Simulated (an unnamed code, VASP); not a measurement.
# Cross-check of ZrSeS between VASP and the unnamed code, part 2 of 2

One calculation is typed for both programs; each brings its own data sets. How far apart do they land? The cell is taken from a series of runs on this material, whose earlier steps may have relaxed, scaled, displaced or heated it; both programs get it as it stands.

VASP 6.6.1 and the unnamed code.

So far: The structure; VASP: zone-centre phonons, PBEsol, pair 1.

### 3. The unnamed code: zone-centre phonons, PBEsol, pair 1

Level of this step: the unnamed code beside VASP: Kohn-Sham DFT, plane waves, PBEsol (unnamed code).

The unnamed code runs on its PAW soft_1 files.

The same cell, functional and mesh now go to the unnamed code, which takes its cutoff from its data sets.

The input, input.yaml:

```yaml
crystal:
  lattice:
    - [3.7221874925, 0.0, 0.0]
    - [-1.8610937463, 3.2235089262, 0.0]
    - [0.0, 0.0, 30.0]
  atoms:
    - { symbol: Zr, position: [0.0, 0.0, 0.3349630684] }
    - { symbol: S, position: [0.3333333333, 0.6666666667, 0.3806587527] }
    - { symbol: Se, position: [0.6666666667, 0.3333333333, 0.2810448457] }
  periodic: [true, true, false]
kpoints:
  mp_grid: { grid: [12, 12, 1] }
hamiltonian:
  xc: pbesol
  pseudopotentials: { kind: paw, paw: { folder: soft_1 }, xc_functional: pbe }
scf:
  occupations: { method: fixed }
output:
  eigenvalues: true
phonons:
  method: dfpt
```

On the command line:

```bash
$ dft run input.yaml --threads 4 --pin off --max-ram 16384MiB --backend cpu --events-out ev --progress --plain --runs-dir out
```

Numbers of over 12 decimals in the logs are rounded to 6 here.

The program printed:

```text
Engine: dft, aarch64-unknown-linux-gnu
Pseudopotentials: kind: paw
Pseudopotential: Zr, paw, valence charge 12, recommended cutoff 420 eV (normal), soft_1/Zr.paw
Pseudopotential: S, paw, valence charge 6, recommended cutoff 420 eV (normal), soft_1/S.paw
Pseudopotential: Se, paw, valence charge 16, recommended cutoff 420 eV (normal), soft_1/Se.paw
Functional definition: PBEsol
  exchange = pbesol_x
  correlation = pbesol_c
Crystal: 3 atoms, lattice volume = 359.955 Å³
Basis set: ecut = 420 eV, 7085 PW (Γ), exchange–correlation on 50×50×432 points (8 copies of the dense FFT grid, shifted against one another)
Bands: 21, of which v1, the nominal top of the filled ones, is band 17 counted from 1 (16 counted from 0)
Symmetry: 6 space group operations
k-points: 43 of 144 (irreducible under 2 space group operations, time reversal used)
Non-local potential: Zr, projectors of the file, l = 0: 3, l = 1: 2, l = 2: 2, l = 3: 1
Non-local potential: S, projectors of the file, l = 0: 2, l = 1: 2, l = 2: 1
Non-local potential: Se, projectors of the file, l = 0: 2, l = 1: 2, l = 2: 3, l = 3: 1
PAW form: soft (Blöchl's): semilocal exchange-correlation on the pseudo side does not see the compensation charge
PAW frozen core: Zr, regenerated for the run's functional, and the local potential with it (the file was generated under x = pbe(κ = 0.804, μ = 0.219515), c = pbe(β = 0.066725))
PAW frozen core: S, regenerated for the run's functional, and the local potential with it (the file was generated under x = pbe(κ = 0.804, μ = 0.219515), c = pbe(β = 0.066725))
PAW frozen core: Se, regenerated for the run's functional, and the local potential with it (the file was generated under x = pbe(κ = 0.804, μ = 0.219515), c = pbe(β = 0.066725))
PAW one-centre angular grid: Zr, 590 points (default); XC on 64 Gauss nodes
PAW one-centre angular grid: S, 110 points (default); XC on 64 Gauss nodes
PAW one-centre angular grid: Se, 590 points (default); XC on 64 Gauss nodes
Initial density: superposition of atomic densities (neutral atoms: chi_scale 0, normalization atom)
Initial wavefunctions: pseudopotential atomic-orbital guess
Functional: x = pbesol(κ = 0.804, μ = 0.123457), c = pbesol(β = 0.046)
SCF iter   1: F=—  HF=-10442.761373 eV  |F-HF|=—  |Δ(HF+E_count)|=         —  Δρ=1.93e-2  dr2=2.12e0  ethr=3.10e-3  ⟨swp⟩=7.2  Hψ=5237  notcnv=0  defer=82
preconditioner: auto → none  [insulator: Δε(μ)=1.369 eV  Ē_g=8.228 eV  n_scr=16 (ndim 8)  ℏωp=7.8 eV  f_vac=0.766  ε∞_Penn≈1.9]
SCF iter   2: F=—  HF=-10442.188044 eV  |F-HF|=—  |Δ(HF+E_count)|=   5.73e-1  Δρ=9.55e-3  dr2=4.94e-1  ethr=3.10e-3  ⟨swp⟩=4.6  Hψ=2583  notcnv=0  defer=82
SCF iter   3: F=—  HF=-10442.145217 eV  |F-HF|=—  |Δ(HF+E_count)|=   4.28e-2  Δρ=5.63e-3  dr2=2.80e-1  ethr=1.45e-3  ⟨swp⟩=4.3  Hψ=1866  notcnv=0  defer=86
SCF iter   4: F=—  HF=-10442.099882 eV  |F-HF|=—  |Δ(HF+E_count)|=   4.53e-2  Δρ=2.68e-3  dr2=2.89e-2  ethr=8.24e-4  ⟨swp⟩=2.8  Hψ=1361  notcnv=0  defer=86
SCF iter   5: F=—  HF=-10442.107138 eV  |F-HF|=—  |Δ(HF+E_count)|=   7.26e-3  Δρ=1.65e-3  dr2=1.07e-1  ethr=8.49e-5  ⟨swp⟩=4.5  Hψ=1849  notcnv=0  defer=86  recentre
SCF iter   6: F=—  HF=-10442.096013 eV  |F-HF|=—  |Δ(HF+E_count)|=   1.11e-2  Δρ=4.46e-4  dr2=5.84e-4  ethr=8.49e-5  ⟨swp⟩=4.0  Hψ=1578  notcnv=0  defer=86
SCF iter   7: F=—  HF=-10442.095994 eV  |F-HF|=—  |Δ(HF+E_count)|=   1.93e-5  Δρ=1.59e-4  dr2=4.73e-5  ethr=1.72e-6  ⟨swp⟩=3.9  Hψ=2160  notcnv=0  defer=86
SCF iter   8: F=—  HF=-10442.096004 eV  |F-HF|=—  |Δ(HF+E_count)|=   9.67e-6  Δρ=4.10e-5  dr2=7.84e-6  ethr=1.39e-7  ⟨swp⟩=2.7  Hψ=1747  notcnv=0  defer=86
SCF iter   9: F=—  HF=-10442.096003 eV  |F-HF|=—  |Δ(HF+E_count)|=   1.92e-7  Δρ=1.71e-5  dr2=6.38e-7  ethr=2.31e-8  ⟨swp⟩=3.0  Hψ=1856  notcnv=0  defer=86
SCF iter  10: F=—  HF=-10442.096079 eV  |F-HF|=—  |Δ(HF+E_count)|=   7.52e-5  Δρ=3.63e-6  dr2=2.99e-8  ethr=1.88e-9  ⟨swp⟩=4.0  Hψ=2101  notcnv=0  defer=84
SCF iter  11: F=—  HF=-10442.096079 eV  |F-HF|=—  |Δ(HF+E_count)|=   1.36e-8  Δρ=6.26e-7  dr2=1.01e-9  ethr=8.80e-11  ⟨swp⟩=3.3  Hψ=1758  notcnv=0  defer=84
SCF iter  12: F=-10442.096079 eV  HF=-10442.096079 eV  |F-HF|=1.53e-10  |Δ(HF+E_count)|=  2.07e-10  Δρ=1.36e-7  dr2=5.60e-11  ethr=1.00e-12  ⟨swp⟩=18.7  Hψ=10069  notcnv=0
SCF 1 converged in 12 iterations: F = -10442.096079 eV  dr2 = 5.60e-11
  greatest PAW one-centre occupation: 1.000 electrons in one spin orbital (limit 2), on the Se atom at site 2 (counted from 0), in its partial waves of l = 2
DFPT response loops at Γ: preconditioner auto → none (the input reference at scf.mixing.eps_inf says where Resta's filter doesn't serve); β = 0.50; Broyden in place of MSR1
SCF converged after 12 iterations
Free energy (F): -10442.096079 eV
Harris-Foulkes:  -10442.096079 eV  (|F-HF|=1.53e-10)
Internal energy: -10442.096079 eV  (E = F + TS)
E sigma→0 (E₀):  -10442.096079 eV
Fermi energy:    -5.868518 eV
--- Per-component energies (eV) ---
  E_band       = -1004.570411
  E_kinetic    = 531.698986
  E_local      = -56480.607585  (includes V_loc(G=0)·N_el)
  E_nonlocal   = -243.760987
  E_hartree    = 27918.636154
  E_xc         = -326.441882
  E_vxc        = -355.425753  (∫ρ·V_xc dr)
  E_paw        = -5587.911325  (= ΣΔE_a)
  E_vpaw       = -293.746631  (= ΣTr[D̂ρ^β])
  E_aug_tail   = -0.000399  (compensation charges beyond the density's cutoff)
  E_ewald      = 23745.054837
  E_core_change = 1.236122  (= ΣΔE_core)
  E_smearing   = -0.000000  (= −TS)
  E_closure    = -0.000000  (closes the sum)
  Σ components = -10442.096079   (vs F -10442.096079, Δ=0.00e0)
--- Band table (eV; the first three rows and the last of 43) ---
  k-point 0: bands = [... 13 lower, -8.7957, -7.0007, -5.8685, -5.8685, -4.6492, -4.6492, -3.7837, -1.0113]
  k-point 1: bands = [... 13 lower, -8.7578, -6.8542, -6.4022, -6.1152, -4.5623, -4.3646, -3.6432, -1.4697]
  k-point 2: bands = [... 13 lower, -8.6662, -7.4521, -6.5590, -6.5126, -4.6399, -3.8737, -3.3692, -1.8942]
  k-point 42: bands = [... 13 lower, -8.7321, -8.2047, -8.0408, -7.2490, -4.1053, -3.5320, -2.8932, -1.6238]
--- Phonons (Γ-DFPT): 6 representative perturbations + reference, on 43 of 144 k-points (Σ response iterations 30) ---
  k mesh reduced under 2 symmetry operations, with k and −k counted as one. Each operation leaves every solved perturbation unchanged. A smaller set is not used because it would not reduce the number of displacements times k-points to solve
  ASR residual: 1.034e-4 → 0.000e0 eV/Å²; symmetrization residual: 7.868e-6 eV/Å²
  ASR residual per site (eV/Å²): 1.03e-4 8.88e-5 8.04e-5
  Γ frequencies (cm⁻¹): 0.00 0.00 0.00 116.62 116.62 221.48 221.48 223.94 312.39
  non-analytic LO–TO correction: not included (Born effective charges unavailable; polar crystals: no LO–TO splitting at Γ)
```

The job ended after 87 s (4 threads of Arm Neoverse V1, shared host; peak memory 1.5 GiB).

### 4. Comparison

Known differences besides the potentials themselves: fixed occupations in the unnamed code, narrow Gaussian smearing in VASP; the unnamed code cuts the interaction across the vacuum, VASP repeats the sheet without a dipole correction; the data sets hold 34 valence electrons in the unnamed code (on its PAW soft_1 files) and 24 in VASP; the cutoff is 420 eV in the unnamed code and 500 eV in VASP; the unnamed code makes its cores anew for this functional, VASP keeps those of its PBE data sets. Total energies have different zeros and are not compared.

The two programs side by side:

```
                  quantity  unnamed  VASP  difference
optical mode 1 to 2 (cm⁻¹)   116.6  117.9     -1.13 %
optical mode 3 to 4 (cm⁻¹)   221.5  221.8     -0.15 %
     optical mode 5 (cm⁻¹)   223.9  224.3     -0.16 %
     optical mode 6 (cm⁻¹)   312.4  312.3     +0.04 %
```

Modes are paired by rising frequency, not by their patterns, so a pair may set unlike modes beside each other; they are those without the splitting of longitudinal modes. Where the cell holds vacuum, a pressure given here is an average over it and none of the material.

### 5. The unnamed code: zone-centre phonons, PBEsol, pair 2

Second derivatives magnify differences that forces hide, and they need a tight electronic threshold.

The cell is taken from a series of runs on this material, whose earlier steps may have relaxed, scaled, displaced or heated it; both programs get it as it stands.

input.yaml, the sections that differ from step 3:

```yaml
crystal:
  lattice:
    - [3.759040834, 0.0, 0.0]
    - [-1.879520417, 3.1915929962, 0.0]
    - [0.0, 0.0, 30.0]
  atoms:
    - { symbol: Zr, position: [-0.0004408143, -0.0008816286, 0.3349675011] }
    - { symbol: S, position: [0.3350966401, 0.6701932803, 0.3806583449] }
    - { symbol: Se, position: [0.6653441741, 0.3306883483, 0.2810408207] }
  periodic: [true, true, false]
# kpoints, hamiltonian, scf, output, phonons: as in step 3
```

The program printed:

```text
zone centre: on kpoints.mp_grid the ground state, and the responses unless they are solved on pairs of k-points, stand on 43 of the mesh's 144 k-points, reduced under 2 symmetry operations, with k and −k counted as one. Each operation leaves every solved displacement unchanged or reverses it
[...]
Crystal: 3 atoms, lattice volume = 359.920 Å³
[...]
k-point 2: bands = [... 13 lower, -8.7228, -7.4081, -6.5923, -6.5363, -4.5988, -3.9184, -3.3878, -1.8643]
  k-point 42: bands = [... 13 lower, -8.7253, -8.2402, -8.0122, -7.2401, -4.0830, -3.5046, -3.0120, -1.5862]
[...]
ASR residual: 9.941e-5 → 0.000e0 eV/Å²; symmetrization residual: 3.547e-6 eV/Å²
  ASR residual per site (eV/Å²): 9.52e-5 9.94e-5 9.29e-5
  Γ frequencies (cm⁻¹): 0.00 0.00 0.00 114.92 117.17 220.90 221.65 224.09 312.46
[...]
[key lines of the parts left out:]
SCF converged after 13 iterations
Free energy (F): -10442.092115 eV
Fermi energy:    -5.814063 eV
```

It took 1.9 min on 4 threads of Arm Neoverse V1, shared host; peak memory 1.5 GiB.

### 6. VASP: zone-centre phonons, PBEsol, pair 2

The same cell, functional and mesh now go to VASP, with its own data sets.

The input, INCAR:

```
SYSTEM = ZrSeS
PREC = Accurate
ENCUT = 500
EDIFF = 1E-08
NELM = 120
ISMEAR = 0
SIGMA = 0.01
LREAL = .FALSE.
ALGO = Normal
GGA = PS
NBANDS = 18
LASPH = .TRUE.
LORBIT = 11
LWAVE = .FALSE.
LCHARG = .FALSE.
ISIF = 2
IBRION = 8
GGA_COMPAT = .FALSE.
EFERMI = MIDGAP
NELMDL = -8
KPAR = 2
```

The input, POSCAR:

```
ZrSeS
1.0
    3.7590408340      0.0000000000      0.0000000000
   -1.8795204170      3.1915929962      0.0000000000
    0.0000000000      0.0000000000     30.0000000000
Zr S Se
1 1 1
Direct
    0.9995591857      0.9991183714      0.3349675011
    0.3350966402      0.6701932803      0.3806583449
    0.6653441742      0.3306883483      0.2810408207
```

The input, KPOINTS:

```
Automatic mesh
0
Gamma
12 12 1
0 0 0
```

PAW data sets: Zr_sv, S and Se (PBE family, release 64).

On the command line:

```bash
$ mpirun -np 2 vasp_std
```

The program printed:

```text
[banner, memory and clock lines left out]
running    2 mpi-ranks, on    1 nodes
[...]
[... a notice as in an earlier step ...]

 LDA part: xc-table for (Slater+PW92), standard interpolation
 POSCAR, INCAR and KPOINTS ok, starting setup
[...]
entering main loop
       N       E                     dE             d eps       ncg     rms          rms(c)
DAV:   1     0.165918311247E+03    0.16592E+03   -0.96847E+03  1996   0.926E+02
DAV:   2    -0.200499730085E+01   -0.16792E+03   -0.16442E+03  2144   0.215E+02
DAV:   3    -0.226778281159E+02   -0.20673E+02   -0.20622E+02  2780   0.685E+01
DAV:   4    -0.234514565333E+02   -0.77363E+00   -0.77242E+00  2248   0.113E+01
[...]
DAV:  28    -0.216312993710E+02   -0.89405E-07    0.38526E-10  1608   0.792E-05    0.453E-05
DAV:  29    -0.216312994306E+02   -0.59592E-07    0.72352E-10  1342   0.527E-05    0.119E-05
DAV:  30    -0.216312994384E+02   -0.78771E-08    0.96384E-10  1188   0.209E-05
   1 F= -.21631299E+02 E0= -.21631299E+02  d E =0.000000E+00
[...]
RMM:  15    -0.793851669250E-01   -0.34482E-07    0.62825E-08  3970   0.419E-05    0.372E-06
RMM:  16    -0.793851776982E-01   -0.10773E-07   -0.97008E-08  4157   0.238E-05    0.200E-06
RMM:  17    -0.793851753017E-01    0.23966E-08    0.30177E-08  4092   0.139E-05    0.118E-06
 first order change of Fermi-energy  -0.86951E-01
 force on displaced ion       3 direction 2 :   0.000  -3.501  -0.230
 Linear response progress:
  Degree of freedom:   9/  9
       N       E                     dE             d eps       ncg     rms          rms(c)
RMM:   1    -0.125060152246E+00   -0.12506E+00   -0.14581E-02  3955   0.126E+00
RMM:   2    -0.117620958966E+00    0.74392E-02   -0.71141E-03  3086   0.376E-01    0.160E-01
RMM:   3    -0.117702702101E+00   -0.81743E-04   -0.78048E-04  3189   0.128E-01    0.108E-01
RMM:   4    -0.117847330120E+00   -0.14463E-03   -0.31934E-04  3398   0.718E-02    0.254E-02
[...]
RMM:  17    -0.117848672191E+00   -0.39259E-07   -0.47363E-08  3443   0.446E-05    0.177E-05
RMM:  18    -0.117848698373E+00   -0.26181E-07   -0.52510E-08  3994   0.219E-05    0.127E-05
RMM:  19    -0.117848702033E+00   -0.36600E-08   -0.12443E-08  3812   0.132E-05    0.588E-06
 first order change of Fermi-energy  -0.52042E+00
 force on displaced ion       3 direction 3 :   0.000  -0.247  -9.033
 Linear response finished
```

Hardware: 2 MPI ranks of Intel Xeon Platinum 8375C at 2.90GHz (Ice Lake), shared host.

Parts of OUTCAR (step 6):

```text
  Total       -0.9882596     -0.1789891      0.0466281      0.0000000      0.0024457      0.0000000
  in kB       -4.3992214     -0.7967672      0.2075642      0.0000000      0.0108872      0.0000000
  external PRESSURE =      -1.6628081 kB  Pullay stress =       0.0000000 kB

 POSITION                                       TOTAL-FORCE (eV/Angst)
 -----------------------------------------------------------------------------------
      1.87952      3.18878     10.04903         0.000000      0.000263      0.007192
      0.00000      2.13898     11.41975        -0.000000      0.000821      0.017850
      1.87952      1.05542      8.43122         0.000000     -0.001085     -0.025042
 -----------------------------------------------------------------------------------
    total drift:                               -0.000000      0.000194     -0.000151

[... 2 further parts left out ...]
```

### 7. Side by side

What differs besides the data sets and the points named for the pairs above, as far as they apply: the data sets hold 34 valence electrons in the unnamed code (on its PAW soft_1 files) and 24 in VASP. Total energies have different zeros and are not compared.

Both answers:

```
             quantity  unnamed  VASP  difference
optical mode 1 (cm⁻¹)   114.9  117.2     -1.94 %
optical mode 2 (cm⁻¹)   117.2  118.1     -0.75 %
optical mode 3 (cm⁻¹)   220.9  221.7     -0.35 %
optical mode 4 (cm⁻¹)   221.7  222.2     -0.26 %
optical mode 5 (cm⁻¹)   224.1  224.5     -0.18 %
optical mode 6 (cm⁻¹)   312.5  312.4     +0.03 %
```

Modes are paired by rising frequency, not by their patterns, so a pair may set unlike modes beside each other; they are those without the splitting of longitudinal modes. Where the cell holds vacuum, a pressure given here is an average over it and none of the material.

### 8. Results

| Item | Value |
| --- | --- |
| r.m.s. difference of the optical zone-centre modes, each program's sorted by frequency (zone-centre phonons, PBEsol, pair 1) | 0.81 cm⁻¹ |
| difference in optical mode 1 to 2 (zone-centre phonons, PBEsol, pair 1) | -1.1 % |
| r.m.s. difference of the optical zone-centre modes, each program's sorted by frequency (zone-centre phonons, PBEsol, pair 2) | 1.1 cm⁻¹ |
| difference in optical mode 1 (zone-centre phonons, PBEsol, pair 2) | -1.9 % |

In words: The r.m.s. difference of the optical zone-centre modes, each program's sorted by frequency is 0.81 cm⁻¹ (zone-centre phonons, PBEsol, pair 1). The data sets hold unlike numbers of valence electrons (34 in the unnamed code and 24 in VASP), so part of the differences may come from the potentials. Among the rows given in per cent, the largest difference of the zone-centre phonons, PBEsol, pair 1 pair is in optical mode 1 to 2, -1.1 %. Among the rows given in per cent, the largest difference of the zone-centre phonons, PBEsol, pair 2 pair is in optical mode 1, -1.9 %. How closely two codes agree says nothing of how well the functional describes the real material.

[Lines on the potential files, build, host, timing and source positions are cut from VASP's logs without a mark.]

[Logs are printed without paths, hosts, clocks, repeated set-up lines and the standing remarks that a program may print on its own settings, such as how far it seeks lower states.]

[Hosts, paths, dates, database ids (printed as entryN), source tags and the programs' standing remarks are cut or masked in the printed files.]

[VASP runs that did not converge can be left out without a line of their own.]
